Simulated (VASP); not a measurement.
Data:

```yaml
crystal:
  lattice:
    - [1.54558, -2.67701, 0.00386]
    - [1.54558, 2.67701, 0.00386]
    - [0.01269, 0.00000, 5.07586]
  atoms:
    - { symbol: Si, position: [0.66667, 0.33333, 0.49958] }
    - { symbol: Si, position: [0.33333, 0.66667, 0.99958] }
    - { symbol: C, position: [0.66667, 0.33333, 0.87542] }
    - { symbol: C, position: [0.33333, 0.66667, 0.37542] }
```

The numbers are results of PBE GGA, VASP's PBE PAW potentials (set 64) (plane waves; VASP), not measurements. Settings: 600 eV cut-off, 8×8×4 Γ-centred mesh, Gaussian smearing of 0.050 eV, potentials Si C.

Problem. Estimate the energy per atom (σ→0).

Solution. 
| Property | Result |
|---|---|
| energy per atom (σ→0) | -7.528 eV/atom |

The compound is SiC in the wurtzite structure, the rare 2H polytype. This cell was strained or had an atom moved on purpose.
